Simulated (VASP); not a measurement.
# Li12HC in VASP: single point with PBE

Aim: the single point of Li12HC with PBE.

Everything below comes from runs of VASP 6.6.1. Logs are shortened: lines on timing, memory, paths and dates and some standing lists are left out, and cuts for length are marked.

### 1 The cell of the first run

The cell holds a slab with vacuum, 28 atoms: a = 6.980 Å, b = 9.067 Å, c = 19.403 Å, α = 90.00°, β = 90.00°, γ = 54.74°.

### 2 Single point, PBE

Contents of INCAR:

```
SYSTEM = Li12HC
PREC = Accurate
ENCUT = 520
EDIFF = 1E-7
ISMEAR = -1
SIGMA = 0.15
LREAL = Auto
LASPH = .TRUE.
NELM = 80
ALGO = Normal
ISIF = 2
LWAVE = .FALSE.
LCHARG = .FALSE.
GGA = PE
NBANDS = 61
```

Contents of KPOINTS:

```
Automatic mesh
0
G
  3 2 1
  0 0 0
```

Contents of POSCAR:

```
Li12HC
1.0
    6.9800000000      0.0000000000      0.0000000000
    5.2350000000      7.4034080000      0.0000000000
    0.0000000000      0.0000000000     19.4034080000
Li C H
24 2 2
Direct
   -0.2500000000      0.3333333000      0.0515373000
    0.2500000000      0.3333333000      0.0515373000
   -0.2500000000      0.6666667000      0.0515373000
    0.2500000000      0.6666667000      0.0515373000
   -0.2500000000      1.0000000000      0.0515373000
    0.2500000000      1.0000000000      0.0515373000
   -0.0000485623     -0.0060790244      0.1683056350
    0.4993750899      0.0031089440      0.1672793397
   -0.0071422191      0.3274758345      0.1694096600
    0.5075456405      0.3347217433      0.1721644647
   -0.0053319866      0.6608172853      0.1730367022
    0.5048684850      0.6700958189      0.1693202378
   -0.2345217034      0.3156382615      0.2990799852
    0.2515180704      0.3201103306      0.2881597458
   -0.2574618583      0.6556387768      0.2998098837
    0.2623103539      0.6622144371      0.2900510157
   -0.2467290213      0.9857163738      0.2905680798
    0.2573953898      0.9920481770      0.2867195860
    0.0114318743     -0.0052666223      0.4036473617
    0.5158968335     -0.0431904877      0.4058600016
    0.0511567856      0.3330451932      0.4271507467
    0.4811720990      0.3138401111      0.4145574576
    0.0483727633      0.6368137048      0.4151485648
    0.4738825573      0.6186063833      0.4309136114
    0.2097076294      0.4300873011      0.4883709284
    0.3166843115      0.5167353699      0.4895265018
    0.1704896485      0.3925005176      0.5384035267
    0.3594613504      0.5474857515      0.5404526330
```

Potentials or basis: VASP PAW PBE potentials, release 64 (Li_sv, C, H).

On the command line:

```sh
cat potpaw_PBE.64/Li_sv/POTCAR potpaw_PBE.64/C/POTCAR potpaw_PBE.64/H/POTCAR > POTCAR
mpirun -np 1 vasp_std > vasp.out
```

OUTCAR:

```text
SYSTEM = Li12HC
   PREC = Accurate
   ENCUT = 520
   EDIFF = 1E-7
   ISMEAR = -1
   LREAL = Auto
   LASPH = .TRUE.
   NELM = 80
   ISIF = 2
   GGA = PE

 ion  position               nearest neighbor table
   1  0.750  0.333  0.052-
   2  0.250  0.333  0.052-
   3  0.750  0.667  0.052-
   4  0.250  0.667  0.052-
   5  0.750  0.000  0.052-
   6  0.250  0.000  0.052-
[... 12 lines left out ...]
  19  0.011  0.995  0.404-
  20  0.516  0.957  0.406-
  21  0.051  0.333  0.427-  25 2.13
  22  0.481  0.314  0.415-  26 2.09  25 2.11
  23  0.048  0.637  0.415-  25 2.09  26 2.10
  24  0.474  0.619  0.431-  26 2.13
  25  0.210  0.430  0.488-  27 1.11  26 1.36  23 2.09  22 2.11  21 2.13
  26  0.317  0.517  0.490-  28 1.11  25 1.36  22 2.09  23 2.10  24 2.13
  27  0.170  0.393  0.538-  25 1.11
  28  0.359  0.547  0.540-  26 1.11

  LATTYP: Found a simple monoclinic cell.
 ALAT       =     6.9800000000
 B/A-ratio  =     2.7798578797
 C/A-ratio  =     1.0897247360
 COS(beta)  =    -0.2294157338

  Lattice vectors:

 A1 = (   6.9800000000,   0.0000000000,   0.0000000000)
 A2 = (   0.0000000000,   0.0000000000, -19.4034080000)
 A3 = (  -1.7450000000,   7.4034080000,   0.0000000000)

Analysis of symmetry for initial positions (statically):
=====================================================================
 Subroutine PRICEL returns:
 Original cell was already a primitive cell.

 Routine SETGRP: Setting up the symmetry group for a
 simple monoclinic supercell.

 Subroutine GETGRP returns: Found  1 space group operations
 (whereof  1 operations were pure point group operations)
 out of a pool of  4 trial point group operations.

The static configuration has the point symmetry C_1 .

Analysis of symmetry for dynamics (positions and initial velocities):
=====================================================================
 Subroutine PRICEL returns:
 Original cell was already a primitive cell.

 Routine SETGRP: Setting up the symmetry group for a
 simple monoclinic supercell.

 Subroutine GETGRP returns: Found  1 space group operations
 (whereof  1 operations were pure point group operations)
 out of a pool of  4 trial point group operations.

The dynamic configuration has the point symmetry C_1 .

 Subroutine INISYM returns: Found  1 space group operations
[... 147 lines left out ...]
   EDIFF  = 0.1E-06   stopping-criterion for ELM
   LREAL  =      T    real-space projection
   EDIFFG = 0.1E-05   stopping-criterion for IOM
   NSW    =      0    number of steps for IOM
   IBRION =     -1    ionic relax: 0-MD 1-quasi-New 2-CG
   NFREE  =      0    steps in history (QN), initial steepest desc. (CG)
   ISIF   =      2    stress and relaxation
   ISYM   =      2    0-nonsym 1-usesym 2-fastsym
   POTIM  = 0.5000    time-step for ionic-motion
   TEBEG  =    0.0;   TEEND  =   0.0 temperature during run
   PSTRESS=    0.0 pullay stress
   NELECT =      82.0000    total number of electrons
   NUPDOWN=      -1.0000    fix difference up-down
   EMIN   =  10.00;   EMAX   =-10.00  energy-range for DOS
   EFERMI =   0.00;   METHOD = LEGACY
   ISMEAR =    -1;   SIGMA  =   0.15  broadening in eV -4-tet -1-fermi 0-gaus
   EFERMI_NEDOS =   21; number of points for ismear=-14 and -15
   IALGO  =     38    algorithm
   IMIX   =      4    mixing-type and parameters
     AMIX     =   0.40;   BMIX     =  1.00
     AMIX_MAG =   1.60;   BMIX_MAG =  1.00
  volume/ion in A,a.u.               =      35.81       241.66
  Fermi-wavevector in a.u.,A,eV,Ry     =   0.710599  1.342837  6.870269  0.504951
  Thomas-Fermi vector in A             =   1.797488
   LORBIT       =      0    0 simple, 1 ext, 2 COOP (PROOUT), +10 PAW based schemes
   GGA     = PE    functional components
   LHFCALC =     F    Hartree Fock is set to
   AEXX    =    0.0000 exact exchange contribution
   IVDW    =     0    specifies the selected vdW correction
   LEPSILON=     F    determine dielectric tensor
   LRPA    =     F    only Hartree local field effects (RPA)
 non-spin polarized calculation
  energy-cutoff  :      520.00
  volume of cell :     1002.69
 maximum number of plane-waves:     27022
 NGX is ok and might be reduce to    54
   NGX = 25   NGY = 33   NGZ = 73

 number of electron      82.0000018 magnetization

 Free energy of the ion-electron system (eV)
  ---------------------------------------------------
  ext. energy  EPLUGINS =         0.00000000
  ---------------------------------------------------
  free energy    TOTEN  =       -67.69879070 eV

  energy without entropy =      -66.69793475  energy(sigma->0) =      -67.19836272

 E-fermi :  -1.0949     XC(G=0):  -4.4371

 val. band max:       -1.0973316329   @ k =   0.0000   0.5000   0.0000
 cond. band min:      -1.0755503239   @ k =   0.3333   0.0000   0.0000
 fundamental gap:      0.0217813090
 Fermi energy:        -1.0948902767

 k-point     1 :       0.0000    0.0000    0.0000
  band No.  band energies     occupation
      1     -48.2392      2.00000
      2     -48.1949      2.00000
      3     -48.1004      2.00000
      4     -48.0924      2.00000
      5     -48.0725      2.00000
      6     -48.0565      2.00000
[... 213 lines left out ...]
     52       0.4085      0.00009
     53       0.7628      0.00001
 [bands above 53 left out]

------------------------ aborting loop because EDIFF is reached ----------------------------------------

  FORCE on cell =-STRESS in cart. coord.  units (eV):
  Direction    XX          YY          ZZ          XY          YZ          ZX
  --------------------------------------------------------------------------------------
  -------------------------------------------------------------------------------------
  Total       -0.9292394     -1.1500366     -0.2432712     -0.1399850      0.0602839      0.0958792
  in kB       -1.4848175     -1.8376259     -0.3887194     -0.2236799      0.0963267      0.1532039
  external PRESSURE =      -1.2370542 kB  Pullay stress =       0.0000000 kB

 VOLUME and BASIS-vectors are now :
 -----------------------------------------------------------------------------
  energy-cutoff  :      520.00
  volume of cell :     1002.69
      direct lattice vectors                 reciprocal lattice vectors
     6.980000000  0.000000000  0.000000000     0.143266476 -0.101304696  0.000000000
     5.235000000  7.403408000  0.000000000     0.000000000  0.135072929  0.000000000
     0.000000000  0.000000000 19.403408000     0.000000000  0.000000000  0.051537338

 POSITION                                       TOTAL-FORCE (eV/Angst)
 -----------------------------------------------------------------------------------
      6.98000      2.46780      1.00000        -0.014604     -0.000103     -0.045470
      3.49000      2.46780      1.00000         0.006424      0.004109      0.055057
      8.72500      4.93561      1.00000         0.012340     -0.000662     -0.032549
      5.23500      4.93561      1.00000        -0.013081     -0.008091      0.051693
      5.23500      0.00000      1.00000         0.003819      0.001306     -0.027936
      1.74500      0.00000      1.00000        -0.009877      0.003027     -0.039109
[... 20 lines left out ...]
      3.24476      2.90584     10.44686         0.000778     -0.003897     -0.037407
      5.37513      4.05326     10.48662         0.002327      0.021767     -0.018499
 -----------------------------------------------------------------------------------
    total drift:                               -0.003588      0.009428      0.002886

  FREE ENERGIE OF THE ION-ELECTRON SYSTEM (eV)
  ---------------------------------------------------
  free  energy   TOTEN  =       -67.6987906975 eV

  energy  without entropy=      -66.6979347479  energy(sigma->0) =      -67.19836272
```

stdout:

```text
POSCAR found type information on POSCAR LiC H
 POSCAR found :  3 types and      28 ions
 scaLAPACK will be used
 LDA part: xc-table for (Slater+PW92), standard interpolation
 -----------------------------------------------------------------------------
|                                                                             |
|           W    W    AA    RRRRR   N    N  II  N    N   GGGG   !!!           |
|           W    W   A  A   R    R  NN   N  II  NN   N  G    G  !!!           |
|           W    W  A    A  R    R  N N  N  II  N N  N  G       !!!           |
|           W WW W  AAAAAA  RRRRR   N  N N  II  N  N N  G  GGG   !            |
|           WW  WW  A    A  R   R   N   NN  II  N   NN  G    G                |
|           W    W  A    A  R    R  N    N  II  N    N   GGGG   !!!           |
|                                                                             |
|     Your reciprocal lattice and k-lattice belong to different lattice       |
|     classes:                                                                |
|                                                                             |
|        The reciprocal lattice is simple monoclinic,                         |
|        whereas your k-lattice is base centered orthorhombic.                |
|                                                                             |
|     Results are often still useful ...                                      |
|                                                                             |
 -----------------------------------------------------------------------------

 POSCAR, INCAR and KPOINTS ok, starting setup
 FFT: planning ... GRIDC
 FFT: planning ... GRID_SOFT
 FFT: planning ... GRID
 WAVECAR not read
 entering main loop
```

Run time: 12 min. Hardware: 1 thread of AMD EPYC 7R13 (Zen 3), shared host; peak memory 1 GiB.

What came out:

```yaml
Free_energy: -67.6988 eV
Largest_force: 0.110 eV/Å
Band_gap_on_the_k_mesh: zero (bands 41 and 42 overlap by 0.05 eV)
```

Forces on the atoms (eV/Å):
```
Li  -0.015  0.000 -0.045
Li   0.006  0.004  0.055
Li   0.012 -0.001 -0.033
Li  -0.013 -0.008  0.052
Li   0.004  0.001 -0.028
Li  -0.010  0.003 -0.039
Li   0.006 -0.008  0.006
Li  -0.006 -0.001  0.007
Li   0.007 -0.001  0.006
Li  -0.007 -0.001 -0.002
Li  -0.001  0.005  0.006
Li   0.000  0.006  0.004
Li   0.014 -0.004 -0.006
Li  -0.001 -0.007 -0.014
Li   0.003 -0.017 -0.009
Li  -0.008  0.005 -0.015
Li   0.007  0.002 -0.010
Li  -0.007  0.004  0.013
Li   0.005 -0.009  0.006
Li   0.004  0.022  0.013
Li  -0.007 -0.003  0.019
Li  -0.003  0.005  0.010
Li  -0.008 -0.002  0.010
Li   0.023  0.006  0.007
C   -0.102 -0.038  0.016
C    0.093  0.018  0.025
H    0.001 -0.004 -0.037
H    0.002  0.022 -0.018
```

Caveat: the k points lie up to 0.37 Å⁻¹ apart; the cutoff is under 1.25 times the usual one of these potentials, so pressure, stress and relaxed cells hold a basis-set (Pulay) error.
